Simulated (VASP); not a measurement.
Level of theory: PBE GGA, VASP's PBE PAW potentials (set 64) (plane waves; VASP).

The input files of a VASP run:

INCAR:
```
! general
SYSTEM  =  KCl(110) slab
PREC    =  Normal
ENCUT   =  400   ! plane-wave cut-off (eV)
LREAL   =  .FALSE.   ! projection in real space or not
LASPH   =  .TRUE.   ! aspherical one-centre terms

! electronic loop
EDIFF   =  1E-5
NELM    =  100   ! most electronic steps
NELMIN  =  4
ALGO    =  Normal   ! blocked Davidson

! smearing
ISMEAR  =  0   ! Gaussian
SIGMA   =  0.05

! functional
GGA     =  PE   ! PBE

! ions
IBRION  =  2   ! conjugate gradients
NSW     =  50   ! most ionic steps
ISIF    =  2   ! forces and stress, cell fixed
EDIFFG  =  -0.03   ! ionic stop

! output
LWAVE   =  .TRUE.
LCHARG  =  .FALSE.

! other
LDIPOL  =  .TRUE.
IDIPOL  =  3
DIPOL   =  0.5 0.5 0.5
```

KPOINTS:
```
kpoints
0
G
5 3 1
0 0 0
```

**POSCAR**
```
KCl(110) slab
1
    4.5122265310    -0.0000000000    -0.0000000000
   -0.0000000000     6.3812514598     0.0000000000
    0.0000000000     0.0000000000    33.2665159041
K Cl
8 8
Direct
  0.0000000000   0.0000000000   0.2626320000
  0.5000000000   0.5000000000   0.3304520000
  0.0000000000   0.0000000000   0.3982710000
  0.5000000000   0.5000000000   0.4660900000
  0.0000000000   0.0000000000   0.5339100000
  0.5000000000   0.5000000000   0.6017290000
  0.0000000000   0.0000000000   0.6695480000
  0.5000000000   0.5000000000   0.7373680000
  0.5000000000   0.0000000000   0.3304520000
  0.0000000000   0.5000000000   0.2626320000
  0.5000000000   0.0000000000   0.4660900000
  0.0000000000   0.5000000000   0.3982710000
  0.5000000000   0.0000000000   0.6017290000
  0.0000000000   0.5000000000   0.5339100000
  0.5000000000   0.0000000000   0.7373680000
  0.0000000000   0.5000000000   0.6695480000
```

POTCAR, in this order: K_sv Cl (PBE.64 set). Program: vasp_std.

The resulting files:

OSZICAR:
```
...
DAV:   2     0.724914642072E+02   -0.94582E+03   -0.93023E+03  1208   0.316E+02
DAV:   3    -0.517249712154E+02   -0.12422E+03   -0.12384E+03  1144   0.943E+01
DAV:   4    -0.564416312501E+02   -0.47167E+01   -0.47087E+01  1144   0.232E+01
DAV:   5    -0.569491534885E+02   -0.50752E+00   -0.50742E+00  1688   0.485E+00    0.894E+00
DAV:   6    -0.539318648745E+02    0.30173E+01   -0.65660E+00  1096   0.560E+00    0.717E+00
DAV:   7    -0.535937462206E+02    0.33812E+00   -0.13074E+00  1240   0.283E+00    0.524E+00
DAV:   8    -0.535345981959E+02    0.59148E-01   -0.35450E-01  1096   0.233E+00    0.105E+00
DAV:   9    -0.535295737275E+02    0.50245E-02   -0.10280E-01  1272   0.879E-01    0.417E-01
DAV:  10    -0.535270508473E+02    0.25229E-02   -0.12204E-02  1152   0.348E-01    0.239E-01
DAV:  11    -0.535211720866E+02    0.58788E-02   -0.20698E-02  1048   0.448E-01    0.138E-01
DAV:  12    -0.535216200558E+02   -0.44797E-03   -0.31406E-03  1248   0.154E-01    0.899E-02
DAV:  13    -0.535233167683E+02   -0.16967E-02   -0.86748E-04  1048   0.967E-02    0.501E-02
DAV:  14    -0.535250085318E+02   -0.16918E-02   -0.10038E-03  1044   0.967E-02    0.407E-02
DAV:  15    -0.535260693092E+02   -0.10608E-02   -0.75972E-04  1096   0.872E-02    0.205E-02
DAV:  16    -0.535264966755E+02   -0.42737E-03   -0.12758E-04  1016   0.348E-02    0.246E-02
DAV:  17    -0.535266299977E+02   -0.13332E-03   -0.62829E-06   696   0.818E-03    0.200E-02
DAV:  18    -0.535274069168E+02   -0.77692E-03   -0.89283E-05   816   0.269E-02    0.154E-02
DAV:  19    -0.535275887826E+02   -0.18187E-03   -0.17633E-05   672   0.121E-02    0.164E-02
DAV:  20    -0.535276328303E+02   -0.44048E-04   -0.52237E-06   656   0.741E-03    0.880E-03
DAV:  21    -0.535277257642E+02   -0.92934E-04   -0.12694E-05   640   0.946E-03    0.317E-03
DAV:  22    -0.535277658805E+02   -0.40116E-04   -0.48025E-06   656   0.551E-03    0.410E-03
DAV:  23    -0.535277820588E+02   -0.16178E-04   -0.86684E-07   664   0.268E-03    0.258E-03
DAV:  24    -0.535278187735E+02   -0.36715E-04   -0.38657E-06   644   0.420E-03    0.148E-03
DAV:  25    -0.535278271226E+02   -0.83491E-05   -0.55265E-07   648   0.198E-03
   1 F= -.53527827E+02 E0= -.53527827E+02  d E =-.535278E+02
       N       E                     dE             d eps       ncg     rms          rms(c)
DAV:   1    -0.535331846955E+02   -0.53659E-02   -0.10076E+00   924   0.270E+00    0.290E-01
DAV:   2    -0.535360880874E+02   -0.29034E-02   -0.31985E-02  1028   0.632E-01    0.128E-01
DAV:   3    -0.535361175758E+02   -0.29488E-04   -0.12842E-03  1248   0.873E-02    0.893E-02
DAV:   4    -0.535360977971E+02    0.19779E-04   -0.13406E-04  1008   0.361E-02    0.564E-02
DAV:   5    -0.535361160210E+02   -0.18224E-04   -0.68789E-05   864   0.276E-02    0.190E-02
DAV:   6    -0.535361350629E+02   -0.19042E-04   -0.95500E-06   668   0.118E-02    0.463E-03
DAV:   7    -0.535361439804E+02   -0.89175E-05   -0.30606E-06   604   0.587E-03
   2 F= -.53536144E+02 E0= -.53536144E+02  d E =-.831686E-02
       N       E                     dE             d eps       ncg     rms          rms(c)
DAV:   1    -0.535291961264E+02    0.69389E-02   -0.90729E+00   912   0.810E+00    0.885E-01
DAV:   2    -0.535556358613E+02   -0.26440E-01   -0.29124E-01  1016   0.190E+00    0.394E-01
DAV:   3    -0.535558500512E+02   -0.21419E-03   -0.11532E-02  1268   0.264E-01    0.276E-01
DAV:   4    -0.535555844367E+02    0.26561E-03   -0.12515E-03  1056   0.110E-01    0.174E-01
DAV:   5    -0.535556837191E+02   -0.99282E-04   -0.63178E-04   992   0.840E-02    0.583E-02
DAV:   6    -0.535557829394E+02   -0.99220E-04   -0.10944E-04  1072   0.348E-02    0.164E-02
DAV:   7    -0.535558298397E+02   -0.46900E-04   -0.16792E-05   704   0.142E-02    0.126E-02
DAV:   8    -0.535558562064E+02   -0.26367E-04   -0.79409E-06   652   0.947E-03    0.604E-03
DAV:   9    -0.535558930693E+02   -0.36863E-04   -0.11405E-05   636   0.968E-03    0.271E-03
DAV:  10    -0.535559048338E+02   -0.11765E-04   -0.23403E-06   628   0.485E-03    0.340E-03
DAV:  11    -0.535559197809E+02   -0.14947E-04   -0.24575E-06   588   0.403E-03    0.262E-03
DAV:  12    -0.535559316567E+02   -0.11876E-04   -0.17917E-06   584   0.293E-03    0.129E-03
DAV:  13    -0.535559362257E+02   -0.45689E-05   -0.76548E-07   612   0.209E-03
   3 F= -.53555936E+02 E0= -.53555936E+02  d E =-.281091E-01
       N       E                     dE             d eps       ncg     rms          rms(c)
DAV:   1    -0.534613620152E+02    0.94570E-01   -0.36366E+01   912   0.162E+01    0.184E+00
DAV:   2    -0.535705228683E+02   -0.10916E+00   -0.12054E+00  1024   0.383E+00    0.839E-01
DAV:   3    -0.535711604045E+02   -0.63754E-03   -0.46630E-02  1304   0.530E-01    0.605E-01
DAV:   4    -0.535698354654E+02    0.13249E-02   -0.48298E-03  1100   0.216E-01    0.377E-01
DAV:   5    -0.535698027308E+02    0.32735E-04   -0.26875E-03  1000   0.176E-01    0.124E-01
DAV:   6    -0.535700442381E+02   -0.24151E-03   -0.50495E-04  1140   0.695E-02    0.351E-02
DAV:   7    -0.535701535284E+02   -0.10929E-03   -0.67377E-05  1020   0.270E-02    0.262E-02
DAV:   8    -0.535702275302E+02   -0.74002E-04   -0.31363E-05   832   0.184E-02    0.138E-02
DAV:   9    -0.535702991261E+02   -0.71596E-04   -0.20670E-05   720   0.136E-02    0.387E-03
DAV:  10    -0.535703438854E+02   -0.44759E-04   -0.91195E-06   660   0.884E-03    0.422E-03
DAV:  11    -0.535703696354E+02   -0.25750E-04   -0.33103E-06   628   0.499E-03    0.364E-03
DAV:  12    -0.535703928048E+02   -0.23169E-04   -0.42104E-06   624   0.434E-03    0.143E-03
DAV:  13    -0.535704068523E+02   -0.14047E-04   -0.20115E-06   588   0.321E-03    0.810E-04
DAV:  14    -0.535704127036E+02   -0.58513E-05   -0.97457E-07   624   0.240E-03
   4 F= -.53570413E+02 E0= -.53570413E+02  d E =-.425856E-01
       N       E                     dE             d eps       ncg     rms          rms(c)
DAV:   1    -0.535695629313E+02    0.84392E-03   -0.35413E-01   956   0.159E+00    0.170E-01
DAV:   2    -0.535705768822E+02   -0.10140E-02   -0.11269E-02  1020   0.373E-01    0.782E-02
DAV:   3    -0.535705776618E+02   -0.77964E-06   -0.44618E-04  1264   0.515E-02    0.563E-02
DAV:   4    -0.535705664620E+02    0.11200E-04   -0.41537E-05   776   0.201E-02    0.360E-02
DAV:   5    -0.535705683728E+02   -0.19108E-05   -0.32735E-05   756   0.188E-02
   5 F= -.53570568E+02 E0= -.53570568E+02  d E =-.427413E-01
       N       E                     dE             d eps       ncg     rms          rms(c)
DAV:   1    -0.535703454064E+02    0.22106E-03   -0.64827E-01   920   0.216E+00    0.254E-01
DAV:   2    -0.535722652084E+02   -0.19198E-02   -0.22013E-02   988   0.526E-01    0.114E-01
DAV:   3    -0.535722405513E+02    0.24657E-04   -0.82346E-04  1236   0.739E-02    0.797E-02
DAV:   4    -0.535721821440E+02    0.58407E-04   -0.10993E-04   928   0.335E-02    0.526E-02
DAV:   5    -0.535721587318E+02    0.23412E-04   -0.54348E-05   848   0.249E-02    0.228E-02
DAV:   6    -0.535721470024E+02    0.11729E-04   -0.12050E-05   684   0.173E-02    0.556E-03
DAV:   7    -0.535721443218E+02    0.26807E-05   -0.10547E-05   680   0.111E-02
   6 F= -.53572144E+02 E0= -.53572144E+02  d E =-.157595E-02
       N       E                     dE             d eps       ncg     rms          rms(c)
DAV:   1    -0.535690922073E+02    0.30548E-02   -0.13976E+00   912   0.318E+00    0.374E-01
DAV:   2    -0.535732316133E+02   -0.41394E-02   -0.47473E-02   996   0.773E-01    0.170E-01
DAV:   3    -0.535731783598E+02    0.53254E-04   -0.17583E-03  1240   0.109E-01    0.118E-01
DAV:   4    -0.535730458842E+02    0.13248E-03   -0.24730E-04   980   0.503E-02    0.777E-02
DAV:   5    -0.535729935124E+02    0.52372E-04   -0.12185E-04   944   0.367E-02    0.330E-02
DAV:   6    -0.535729685535E+02    0.24959E-04   -0.27466E-05   848   0.240E-02    0.855E-03
DAV:   7    -0.535729607597E+02    0.77938E-05   -0.18390E-05   744   0.159E-02
   7 F= -.53572961E+02 E0= -.53572961E+02  d E =-.239239E-02
```

OUTCAR:
```
------------------------ aborting loop because EDIFF is reached ----------------------------------------
  FORCE on cell =-STRESS in cart. coord.  units (eV):
  Direction    XX          YY          ZZ          XY          YZ          ZX
  --------------------------------------------------------------------------------------
  Total        1.0939258     -2.4476240     -0.3080694      0.0000000      0.0000000      0.0000000
  in kB        1.8297610     -4.0940319     -0.5152940      0.0000000      0.0000000      0.0000000
  external PRESSURE =      -0.9265216 kB  Pullay stress =       0.0000000 kB
  volume of cell :      957.86
      direct lattice vectors                 reciprocal lattice vectors
     4.512226531  0.000000000  0.000000000     0.221620079  0.000000000  0.000000000
     0.000000000  6.381251460  0.000000000     0.000000000  0.156709073  0.000000000
     0.000000000  0.000000000 33.266515904     0.000000000  0.000000000  0.030060256
  FREE ENERGIE OF THE ION-ELECTRON SYSTEM (eV)
  ---------------------------------------------------
  free  energy   TOTEN  =       -53.5729607597 eV

  energy  without entropy=      -53.5729607597  energy(sigma->0) =      -53.57296076

 reached required accuracy - stopping structural energy minimisation
```
(Selected blocks of OUTCAR.)

CONTCAR:
```
KCl(110) slab
   1.00000000000000
     4.5122265309999996    0.0000000000000000    0.0000000000000000
     0.0000000000000000    6.3812514597999996    0.0000000000000000
     0.0000000000000000    0.0000000000000000   33.2665159040999967
  K               Cl
     8     8
Direct
     0.0000000000000000    0.0000000000000000    0.2655385291198374
     0.5000000000000000    0.5000000000000000    0.3278666206236019
     0.0000000000000000    0.0000000000000000    0.3984203453675271
     0.5000000000000000    0.5000000000000000    0.4659625096400226
     0.0000000000000000    0.0000000000000000    0.5340374903599772
     0.5000000000000000    0.5000000000000000    0.6015796546324730
     0.0000000000000000    0.0000000000000000    0.6721333793763981
     0.5000000000000000    0.5000000000000000    0.7344614708801628
     0.5000000000000000    0.0000000000000000    0.3286390397613453
     0.0000000000000000    0.5000000000000000    0.2636337200013124
     0.5000000000000000    0.0000000000000000    0.4658484812001605
     0.0000000000000000    0.5000000000000000    0.3985567545737790
     0.5000000000000000    0.0000000000000000    0.6014432454262209
     0.0000000000000000    0.5000000000000000    0.5341515187998396
     0.5000000000000000    0.0000000000000000    0.7363662799986876
     0.0000000000000000    0.5000000000000000    0.6713609602386545
```

The cell is a thin slab with vacuum, built from KCl (rock salt): (110) face.
